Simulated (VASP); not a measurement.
Input:

```
CdTe
1.0
    0.00000     3.20287     3.20287
    3.20287     0.00000     3.20287
    3.20287     3.20287     0.00000
Cd Te
1 1
Direct
  0.00000   0.00000   0.00000
  0.25000   0.25000   0.25000
```

Level of theory: LDA (Ceperley-Alder, Perdew-Zunger), VASP's LDA PAW potentials (set 64) (plane waves; VASP). Settings: 480 eV cut-off, 8×8×8 Γ-centred mesh, Gaussian smearing of 0.050 eV, potentials Cd Te.

Unless said otherwise, spin-orbit coupling is left out, though it shifts the bands of the heavy elements here.

Each row applies one change to this cell, which was relaxed at other settings and keeps the small stress of the first row; at a fixed cut-off the stress holds a Pulay part, so it need not integrate to ΔE exactly. Stress is in GPa, positive when the cell is compressed; gaps are those on the k-mesh, and 0.00 means metallic.

```json
[
 {"change": "none", "ΔE (meV/atom)": "0.0", "σxx": "0.31", "σyy": "0.31", "σzz": "0.31", "largest shear component, with its sign (GPa)": "0.00", "gap (eV)": "0.66"},
 {"change": "uniaxial strain of +0.5 % along z", "ΔE (meV/atom)": "-0.2", "σxx": "0.11", "σyy": "0.11", "σzz": "0.01", "largest shear component, with its sign (GPa)": "0.00", "gap (eV)": "0.64"},
 {"change": "uniaxial strain of -0.5 % along z", "ΔE (meV/atom)": "0.5", "σxx": "0.52", "σyy": "0.52", "σzz": "0.61", "largest shear component, with its sign (GPa)": "0.00", "gap (eV)": "0.66"},
 {"change": "uniaxial strain of +1.0 % along z", "ΔE (meV/atom)": "-0.1", "σxx": "-0.09", "σyy": "-0.09", "σzz": "-0.28", "largest shear component, with its sign (GPa)": "0.00", "gap (eV)": "0.62"},
 {"change": "uniaxial strain of -1.0 % along z", "ΔE (meV/atom)": "1.3", "σxx": "0.74", "σyy": "0.74", "σzz": "0.92", "largest shear component, with its sign (GPa)": "0.00", "gap (eV)": "0.67"},
 {"change": "uniaxial strain of +1.5 % along z", "ΔE (meV/atom)": "0.3", "σxx": "-0.28", "σyy": "-0.28", "σzz": "-0.57", "largest shear component, with its sign (GPa)": "0.00", "gap (eV)": "0.60"},
 {"change": "uniaxial strain of -1.5 % along z", "ΔE (meV/atom)": "?", "σxx": "?", "σyy": "?", "σzz": "?", "largest shear component, with its sign (GPa)": "?", "gap (eV)": "?"},
 {"change": "uniaxial strain of +2.0 % along z", "ΔE (meV/atom)": "1.0", "σxx": "-0.47", "σyy": "-0.47", "σzz": "-0.86", "largest shear component, with its sign (GPa)": "0.00", "gap (eV)": "0.57"},
 {"change": "uniaxial strain of -2.0 % along z", "ΔE (meV/atom)": "3.9", "σxx": "1.20", "σyy": "1.20", "σzz": "1.54", "largest shear component, with its sign (GPa)": "0.00", "gap (eV)": "0.68"},
 {"change": "uniaxial strain of +2.5 % along z", "ΔE (meV/atom)": "2.0", "σxx": "-0.65", "σyy": "-0.65", "σzz": "-1.14", "largest shear component, with its sign (GPa)": "0.00", "gap (eV)": "0.55"},
 {"change": "uniaxial strain of -2.5 % along z", "ΔE (meV/atom)": "?", "σxx": "?", "σyy": "?", "σzz": "?", "largest shear component, with its sign (GPa)": "?", "gap (eV)": "?"},
 {"change": "uniaxial strain of +3.0 % along z", "ΔE (meV/atom)": "3.3", "σxx": "-0.82", "σyy": "-0.82", "σzz": "-1.42", "largest shear component, with its sign (GPa)": "0.00", "gap (eV)": "0.53"},
 {"change": "uniaxial strain of -3.0 % along z", "ΔE (meV/atom)": "7.8", "σxx": "1.70", "σyy": "1.70", "σzz": "2.17", "largest shear component, with its sign (GPa)": "0.00", "gap (eV)": "0.68"}
]
```

Q: Some entries are withheld; supply them.

A: 
- uniaxial strain of -1.5 % along z, ΔE (meV/atom): 2.5
- uniaxial strain of -1.5 % along z, σxx: 0.97
- uniaxial strain of -1.5 % along z, σyy: 0.97
- uniaxial strain of -1.5 % along z, σzz: 1.22
- uniaxial strain of -1.5 % along z, largest shear component, with its sign (GPa): 0.00
- uniaxial strain of -1.5 % along z, gap (eV): 0.67
- uniaxial strain of -2.5 % along z, ΔE (meV/atom): 5.7
- uniaxial strain of -2.5 % along z, σxx: 1.45
- uniaxial strain of -2.5 % along z, σyy: 1.45
- uniaxial strain of -2.5 % along z, σzz: 1.85
- uniaxial strain of -2.5 % along z, largest shear component, with its sign (GPa): 0.00
- uniaxial strain of -2.5 % along z, gap (eV): 0.68

Failed runs are left out, and for metals the shear rows, which the mesh's noise covers.

The compound is CdTe in the zinc blende structure.
